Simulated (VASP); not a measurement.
These are PBE GGA, VASP's PBE PAW potentials (set 64) (plane waves; VASP 6.6.1) values and carry that method's errors.

VASP ran on this input.

INCAR:
```
SYSTEM = Si
PREC = Normal
ENCUT = 350
EDIFF = 1E-8
NELM = 1
ALGO = Exact
LREAL = .FALSE.
LASPH = .TRUE.
ISMEAR = 0
SIGMA = 0.01
GGA = PE
LWAVE = .TRUE.
LCHARG = .FALSE.
NBANDS = 160
LOPTICS = .TRUE.
```

KPOINTS:
```
Regular mesh
0
G
 4 4 4
0 0 0
```

### POSCAR
```
Si
1
    0.0000000000     2.7512340000     2.7512340000
    2.7512340000     0.0000000000     2.7512340000
    2.7512340000     2.7512340000     0.0000000000
Si
2
Direct
  0.0000000000   0.0000000000   0.0000000000
  0.2500000000   0.2500000000   0.2500000000
```

POTCAR, in this order: Si_GW (PBE.64 set). Program: vasp_std. Read from the step before: WAVECAR.

What VASP printed:

**OSZICAR**
```
       N       E                     dE             d eps       ncg     rms          rms(c)
DIA:   1    -0.106583869201E+02   -0.10658E+02    0.00000E+00     0   0.000E+00
   1 F= -.10658387E+02 E0= -.10658387E+02  d E =-.161665E-84
 imaginary and real dielectric function
```

File OUTCAR:
```


 plasma frequency squared (from intraband transitions) (eV^2)
  --------------------------------------------------------------------------------------
       0.000       0.000       0.000
       0.000       0.000       0.000
       0.000       0.000       0.000

 plasma frequency squared (from interband transitions, int dw w eps(2)(w)) (eV^2)
  --------------------------------------------------------------------------------------
     331.965       0.000      -0.000      -0.000      -0.000      -0.000
      -0.000       0.000     331.965       0.000       0.000       0.000
      -0.000       0.000       0.000      -0.000     331.965       0.000
```
(Selected blocks of OUTCAR.)

File OUTCAR:
```
 val. band max:        5.1284015093   @ k =   0.0000   0.0000   0.0000

 cond. band min:       5.8981056252   @ k =   0.5000   0.5000   0.0000



 k-point     1 :       0.0000    0.0000    0.0000
  band No.  band energies     occupation
      1      -6.5750      2.00000
      2       5.1284      2.00000
      3       5.1284      2.00000
      4       5.1284      2.00000
      5       7.6569      0.00000
      6       7.6569      0.00000
      7       7.6569      0.00000
      8       8.0438      0.00000
      9      12.8147      0.00000
     10      12.8147      0.00000
     11      12.9316      0.00000
     12      16.2287      0.00000
     13      16.2287      0.00000
     14      16.2287      0.00000
     15      20.2920      0.00000
     16      27.7503      0.00000
     17      27.7503      0.00000
     18      27.7503      0.00000
     19      28.8109      0.00000
     20      28.8109      0.00000
     21      30.1195      0.00000
     22      30.1195      0.00000
     23      30.1195      0.00000
     24      33.7960      0.00000
     25      33.7960      0.00000
     26      33.7960      0.00000
     27      39.0942      0.00000
     28      39.0943      0.00000
     29      39.0943      0.00000
     30      42.4808      0.00000
     31      42.7481      0.00000
     32      42.7481      0.00000
     33      44.7807      0.00000
     34      44.7807      0.00000
     35      46.2896      0.00000
     36      46.2896      0.00000
     37      46.2896      0.00000
     38      48.1275      0.00000
     39      48.1275      0.00000
     40      48.1275      0.00000
     41      48.6243      0.00000
     42      49.1652      0.00000
     43      49.1652      0.00000
     44      49.1652      0.00000
     45      49.1875      0.00000
     46      49.1875      0.00000
     47      49.1875      0.00000
     48      50.5510      0.00000
     49      50.5511      0.00000
     50      50.5511      0.00000
     51      54.4028      0.00000
     52      55.4736      0.00000
...
```

This step starts from the orbitals of the step before and diagonalises the Hamiltonian once, to get many empty bands.

The compound is Si in the diamond structure. This cell is one point of a volume scan, at 1.04 of the reference volume. The k-mesh is coarse (spacing up to 0.49 per Å, 2π included), so the numbers may not be converged in it. Silicon's conduction band minimum lies between Γ and X, where this mesh has no point close enough, so the minimum printed at X is too high and the gap too wide for this level.
